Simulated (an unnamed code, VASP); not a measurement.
## InAs in VASP and in the unnamed code

The input INCAR:

```
PREC = Accurate
ENCUT = 500
EDIFF = 1E-6
ISMEAR = 0
SIGMA = 0.01
LREAL = F
LASPH = T
NELM = 120
ALGO = Normal
ISIF = 2
LWAVE = F
LCHARG = F
GGA = PS
NBANDS = 16
GGA_COMPAT = F
```

Contents of KPOINTS:

```
Automatic mesh
0
Gamma
  10 10 10
```

POSCAR

```
InAs
1.0
    0.0000000000      3.0832558546      2.9980979488
    3.0832558546      0.0000000000      2.9980979488
    3.0832558546      3.0832558546      0.0000000000
In As
1 1
Direct
    0.0000000000      0.0000000000      0.0000000000
    0.2500000000      0.2500000000      0.2500000000
```

Input for the unnamed code:

```yaml
crystal:
  lattice:
    - [0.0, 3.0832558546, 2.9980979488]
    - [3.0832558546, 0.0, 2.9980979488]
    - [3.0832558546, 3.0832558546, 0.0]
  atoms:
    - { symbol: In, position: [0.0, 0.0, 0.0] }
    - { symbol: As, position: [0.25, 0.25, 0.25] }
basis: {}
kpoints:
  mp_grid: { grid: [10, 10, 10] }
  band_path:
    path:
      - [0.0, 0.0, 0.0]
      - [0.0, 0.0, 0.0]
      - [0.0, 0.0, 0.0]
      - [0.0, 0.0, 0.0]
      - [0.0, 0.0, 0.0]
      - [0.0, 0.0, 0.0]
      - [0.0, 0.0, 0.0]
      - [0.0, 0.0, 0.0]
      - [0.0, 0.0, 0.0]
      - [0.0, 0.0, 0.0]
      - [0.0, 0.0, 0.0]
      - [0.0, 0.0, 0.0]
      - [0.0, 0.0, 0.0]
      - [0.0, 0.0, 0.0]
      - [0.0, 0.0, 0.0]
      - [0.0, 0.0, 0.0]
      - [0.0, 0.0, 0.0]
      - [0.0, 0.0, 0.0]
      - [0.0, 0.0, 0.0]
      - [0.0, 0.0, 0.0]
      - [0.0, 0.0, 0.0]
      - [0.0, 0.0, 0.0]
      - [0.0, 0.0, 0.0]
      - [0.0, 0.0, 0.0]
      - [0.0, 0.0, 0.0]
      - [0.0, 0.0, 0.0]
      - [0.3, 0.3, 0.0]
      - [0.3166666667, 0.3166666667, 0.0]
      - [0.3333333333, 0.3333333333, 0.0]
      - [0.35, 0.35, 0.0]
      - [0.3666666667, 0.3666666667, 0.0]
      - [0.3833333333, 0.3833333333, 0.0]
      - [0.4, 0.4, 0.0]
      - [0.4166666667, 0.4166666667, 0.0]
      - [0.4333333333, 0.4333333333, 0.0]
      - [0.45, 0.45, 0.0]
      - [0.4666666667, 0.4666666667, 0.0]
      - [0.4833333333, 0.4833333333, 0.0]
      - [0.5, 0.5, 0.0]
      - [0.0, 0.3, 0.3]
      - [0.0, 0.3166666667, 0.3166666667]
      - [0.0, 0.3333333333, 0.3333333333]
      - [0.0, 0.35, 0.35]
      - [0.0, 0.3666666667, 0.3666666667]
      - [0.0, 0.3833333333, 0.3833333333]
      - [0.0, 0.4, 0.4]
      - [0.0, 0.4166666667, 0.4166666667]
      - [0.0, 0.4333333333, 0.4333333333]
      - [0.0, 0.45, 0.45]
      - [0.0, 0.4666666667, 0.4666666667]
      - [0.0, 0.4833333333, 0.4833333333]
      - [0.0, 0.5, 0.5]
      - [0.5, 0.5, 0.5]
      - [0.5, 0.5, 0.5]
      - [0.5, 0.5, 0.5]
      - [0.5, 0.5, 0.5]
      - [0.5, 0.5, 0.5]
      - [0.5, 0.5, 0.5]
      - [0.5, 0.5, 0.5]
      - [0.5, 0.5, 0.5]
      - [0.5, 0.5, 0.5]
      - [0.5, 0.5, 0.5]
      - [0.5, 0.5, 0.5]
      - [0.5, 0.5, 0.5]
      - [0.5, 0.5, 0.5]
      - [0.0, 0.0, 0.5]
      - [0.0, 0.0, 0.5]
      - [0.0, 0.0, 0.5]
      - [0.0, 0.0, 0.5]
      - [0.0, 0.0, 0.5]
      - [0.0, 0.0, 0.5]
      - [0.0, 0.0, 0.5]
      - [0.0, 0.0, 0.5]
      - [0.0, 0.0, 0.5]
      - [0.0, 0.0, 0.5]
      - [0.0, 0.0, 0.5]
      - [0.0, 0.0, 0.5]
      - [0.0, 0.0, 0.5]
    npoints: 1
hamiltonian:
  xc: pbesol
  pseudopotentials: { kind: all_electron, lapw: {} }
scf:
  occupations: { method: gaussian, width: 0.01 }
  n_extra_bands: 5
output:
  eigenvalues: true
```

Alike in both runs: task single point; functional PBEsol; k mesh 10 × 10 × 10; occupations gaussian, width 0.01 eV; no spin polarisation.

```csv
,VASP,unnamed code
version,VASP 6.6.1,unnamed code
potentials or method,"VASP PAW PBE potentials, release 64 (In_d, As), cutoff 500 eV","scalar-relativistic, all-electron LAPW"
```

```tsv
	VASP	unnamed code	unnamed code less VASP
gap on the k mesh at the Fermi level (eV)	0.13	0.13	0.000
least direct gap on the mesh (eV)	0.13	0.13	0.000
```

VASP's potentials were made for PBE, not for PBEsol. The unnamed code ran all-electron here, and VASP with PAW potentials.

Cost of the runs:

|  | VASP | unnamed code |
| --- | --- | --- |
| wall time | not given | 24 s |
| run on | 1 core | 4 threads |
| processor | AMD EPYC 7R43 (Zen 3) | Intel Xeon Platinum 8259CL (Skylake/Cascade Lake) |
| launch command | `mpirun -np 1 vasp_std > vasp.out` | `dft run input.yaml --threads 4 --pin off --max-ram 8192MiB --backend cpu --events-out ev --progress --plain --runs-dir out` |

Each run was timed once on a shared host, so it is rough. A run may also have computed things that aren't shown. The unnamed code was a development build.
